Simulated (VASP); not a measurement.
Output of a VASP run:

**OUTCAR**
```
 ion  position               nearest neighbor table
   1  0.000  0.000  0.500-   4 2.54   3 2.54   4 2.54   3 2.61   3 2.61   4 2.68   2 2.88   2 2.88
  LATTYP: Found a base centered orthorhombic cell.
 ALAT       =     3.8144880000
 B/A-ratio  =     1.6467164138
 C/A-ratio  =     1.5093480436
 Subroutine PRICEL returns:
 Original cell was already a primitive cell.
 Subroutine GETGRP returns: Found  2 space group operations
The static configuration has the point symmetry C_1 .
 The point group associated with its full space group is C_1h.
The dynamic configuration has the point symmetry C_1 .
The overall configuration has the point symmetry C_1 .
 Subroutine INISYM returns: Found  2 space group operations
 Subroutine IBZKPT returns following result:
 Found    123 irreducible k-points:

 Following reciprocal coordinates:
            Coordinates               Weight
  0.000000  0.000000  0.000000      1.000000
  0.111111  0.000000  0.000000      2.000000
  0.000000  0.111111  0.000000      2.000000
  0.222222  0.000000  0.000000      2.000000
  0.000000  0.222222  0.000000      2.000000
  0.333333  0.000000  0.000000      2.000000
  0.000000  0.333333  0.000000      2.000000
  0.444444  0.000000  0.000000      2.000000
  0.000000  0.444444  0.000000      2.000000
  0.111111  0.111111  0.000000      2.000000
  0.222222  0.111111  0.000000      2.000000
  0.111111  0.222222  0.000000      2.000000
  0.333333  0.111111  0.000000      2.000000
  0.111111  0.333333  0.000000      2.000000
  0.444444  0.111111  0.000000      2.000000
  0.111111  0.444444  0.000000      2.000000
 -0.444444  0.111111  0.000000      2.000000
  0.111111 -0.444444  0.000000      2.000000
 -0.333333  0.111111  0.000000      2.000000
  0.111111 -0.333333  0.000000      2.000000
 -0.222222  0.111111  0.000000      2.000000
  0.111111 -0.222222  0.000000      2.000000
 -0.111111  0.111111  0.000000      2.000000
  0.222222  0.222222  0.000000      2.000000
  0.333333  0.222222  0.000000      2.000000
  0.222222  0.333333  0.000000      2.000000
  0.444444  0.222222  0.000000      2.000000
  0.222222  0.444444  0.000000      2.000000
 -0.444444  0.222222  0.000000      2.000000
  0.222222 -0.444444  0.000000      2.000000
 -0.333333  0.222222  0.000000      2.000000
  0.222222 -0.333333  0.000000      2.000000
 -0.222222  0.222222  0.000000      2.000000
  0.333333  0.333333  0.000000      2.000000
  0.444444  0.333333  0.000000      2.000000
  0.333333  0.444444  0.000000      2.000000
 -0.444444  0.333333  0.000000      2.000000
  0.333333 -0.444444  0.000000      2.000000
 -0.333333  0.333333  0.000000      2.000000
  0.444444  0.444444  0.000000      2.000000
   k-points           NKPTS =    123   k-points in BZ     NKDIM =    123   number of bands    NBANDS=     23
   number of dos      NEDOS =    301   number of ions     NIONS =      4
   total plane-waves  NPLWV =  23040
   dimension x,y,z NGX =    24 NGY =   24 NGZ =   40
   dimension x,y,z NGXF=    48 NGYF=   48 NGZF=   80
   ions per type =               2   2
   PREC   = accura    normal or accurate (medium, high low for compatibility)
   ISTART =      0    job   : 0-new  1-cont  2-samecut
   ICHARG =      2    charge: 1-file 2-atom 10-const
   ISPIN  =      2    spin polarized calculation?
   LNONCOLLINEAR =      F non collinear calculations
   LSORBIT =      F    spin-orbit coupling
   INIWAV =      1    electr: 0-lowe 1-rand  2-diag
   ENCUT  =  400.0 eV  29.40 Ry    5.42 a.u.   5.99  5.99  9.39*2*pi/ulx,y,z
   NELM   =    100;   NELMIN=  2; NELMDL= -5     # of ELM steps
   EDIFF  = 0.1E-05   stopping-criterion for ELM
   LREAL  =      F    real-space projection
   NLSPLINE    = F    spline interpolate recip. space projectors
   LMAXMIX     =    4 max onsite mixed and CHGCAR
   VOSKOWN=      0    Vosko Wilk Nusair interpolation
   EDIFFG = 0.1E-04   stopping-criterion for IOM
...
```

File OSZICAR:
```
       N       E                     dE             d eps       ncg     rms          rms(c)
DAV:   1     0.283499525800E+03    0.28350E+03   -0.17630E+04 13075   0.137E+03
DAV:   2    -0.110227089639E+02   -0.29452E+03   -0.28769E+03 11534   0.400E+02
DAV:   3    -0.296387579945E+02   -0.18616E+02   -0.18143E+02 14886   0.101E+02
DAV:   4    -0.300698358274E+02   -0.43108E+00   -0.42747E+00 12757   0.144E+01
DAV:   5    -0.300791024565E+02   -0.92666E-02   -0.92534E-02 14209   0.230E+00    0.182E+01
DAV:   6    -0.358857629810E+02   -0.58067E+01   -0.97486E+01 13580   0.833E+01    0.314E+01
DAV:   7    -0.270674270209E+02    0.88183E+01   -0.53846E+01 13492   0.616E+01    0.833E+00
DAV:   8    -0.275851653631E+02   -0.51774E+00   -0.18195E+00 12156   0.776E+00    0.669E+00
DAV:   9    -0.280238470159E+02   -0.43868E+00   -0.91989E-01 15160   0.618E+00    0.356E+00
DAV:  10    -0.280834977108E+02   -0.59651E-01   -0.59709E-01 15152   0.517E+00    0.314E+00
DAV:  11    -0.281258245714E+02   -0.42327E-01   -0.91978E-02 13890   0.287E+00    0.120E+00
DAV:  12    -0.281294908224E+02   -0.36663E-02   -0.26968E-02 13708   0.134E+00    0.667E-01
DAV:  13    -0.281303743393E+02   -0.88352E-03   -0.22388E-03 12682   0.450E-01    0.429E-01
DAV:  14    -0.281312349366E+02   -0.86060E-03   -0.19024E-03 13144   0.302E-01    0.158E-01
DAV:  15    -0.281313810466E+02   -0.14611E-03   -0.29058E-04 15051   0.118E-01    0.636E-02
DAV:  16    -0.281313985115E+02   -0.17465E-04   -0.14200E-04 14465   0.969E-02    0.304E-02
DAV:  17    -0.281314039777E+02   -0.54662E-05   -0.13659E-05 12127   0.359E-02    0.127E-02
DAV:  18    -0.281314054448E+02   -0.14671E-05   -0.26723E-06  9337   0.126E-02    0.394E-03
DAV:  19    -0.281314056814E+02   -0.23660E-06   -0.69251E-07  6078   0.602E-03
   1 F= -.28131406E+02 E0= -.28131746E+02  d E =0.102040E-02  mag=     6.3430
```

File OUTCAR:
```
------------------------ aborting loop because EDIFF is reached ----------------------------------------
  FORCE on cell =-STRESS in cart. coord.  units (eV):
  Direction    XX          YY          ZZ          XY          YZ          ZX
  --------------------------------------------------------------------------------------
  Total       -2.4306919     -0.7104284     -2.9176157      0.3419482      0.0000000      0.0000000
  in kB      -56.4616455    -16.5022789    -67.7722184      7.9429890      0.0000000      0.0000000
  external PRESSURE =     -46.9120476 kB  Pullay stress =       0.0000000 kB
  volume of cell :       68.97
      direct lattice vectors                 reciprocal lattice vectors
     1.907244000 -3.140690000  0.000000000     0.262158381 -0.159200685  0.000000000
     1.907244000  3.140690000  0.000000000     0.262158381  0.159200685  0.000000000
     0.000000000  0.000000000  5.757390000     0.000000000  0.000000000  0.173689814
 POSITION                                       TOTAL-FORCE (eV/Angst)
 -----------------------------------------------------------------------------------
      0.00000      0.00000      2.87870         0.248602      0.029094     -0.036598
      0.00000      0.00000      0.00000         0.248602      0.029094      0.036598
      1.90724      1.04690      1.43935         0.054114     -0.215007      0.000000
      2.00869     -1.04690      4.31804        -0.551318      0.156818      0.000000
 -----------------------------------------------------------------------------------
    total drift:                               -0.000057     -0.000010     -0.000000
  FREE ENERGIE OF THE ION-ELECTRON SYSTEM (eV)
  ---------------------------------------------------
  free  energy   TOTEN  =       -28.1314056814 eV

  energy  without entropy=      -28.1324260857  energy(sigma->0) =      -28.13174582

 total charge

# of ion       s       p       d       tot
------------------------------------------
    1        0.276   6.232   5.047  11.556
    2        0.276   6.232   5.047  11.556
    3        1.230   1.502   0.047   2.778
    4        1.230   1.503   0.047   2.781
--------------------------------------------------
tot          3.012  15.470  10.189  28.671

 magnetization (x)

# of ion       s       p       d       tot
------------------------------------------
    1        0.037   0.023   3.181   3.241
    2        0.037   0.023   3.181   3.241
    3        0.012  -0.150   0.007  -0.131
    4        0.012  -0.150   0.008  -0.131
--------------------------------------------------
tot          0.097  -0.253   6.376   6.221
```
(Selected blocks of OUTCAR.)

### POSCAR
```
MnAs
1
    1.9072440000    -3.1406900000     0.0000000000
    1.9072440000     3.1406900000     0.0000000000
    0.0000000000     0.0000000000     5.7573900000
Mn As
2 2
Direct
  0.0000000000   0.0000000000   0.5000000000
  0.0000000000   0.0000000000   0.0000000000
  0.3333330000   0.6666670000   0.2500000000
  0.6932610000   0.3599270000   0.7500000000
```

Q: Reconstruct the remaining input files.

A: One answer among several that fit: the input of the run itself, PBE GGA, plane waves, VASP's PBE PAW potentials (set 64).

### KPOINTS
```
Regular mesh
0
Gamma
  9 9 5
0 0 0
```

INCAR:
```
! general
SYSTEM  = MnAs
PREC    = Accurate
ENCUT   = 400   ! plane-wave cut-off (eV)
LREAL   = .False.   ! projection in real space or not
LASPH   = .True.   ! aspherical one-centre terms

! electronic loop
EDIFF   = 1E-6
NELM    = 100   ! most electronic steps
ALGO    = Normal
LMAXMIX = 4   ! l cut-off of mixed one-centre charges

! smearing
ISMEAR  = 1   ! Methfessel-Paxton
SIGMA   = 0.1

! functional
GGA     = PE

! spin
ISPIN   = 2   ! spin-polarised
MAGMOM  = 0.72 0.72 0.0 0.0

! ions
ISIF    = 2

! output
LWAVE   = .False.
LCHARG  = .False.
LORBIT  = 10
```

POTCAR, in this order: Mn_pv As (PBE.64 set). Program: vasp_std.

The moments were started parallel, and other spin orders were not tried in this run.

The compound is MnAs in the NiAs type structure. The cell was not relaxed at this level, atoms are displaced from their ideal sites. The run is one of a series of settings (MAGMOM = 0.72 0.72 0.0 0.0 against the base run), some of them coarse on purpose. VASP warned that the highest band is occupied, so more bands are needed.
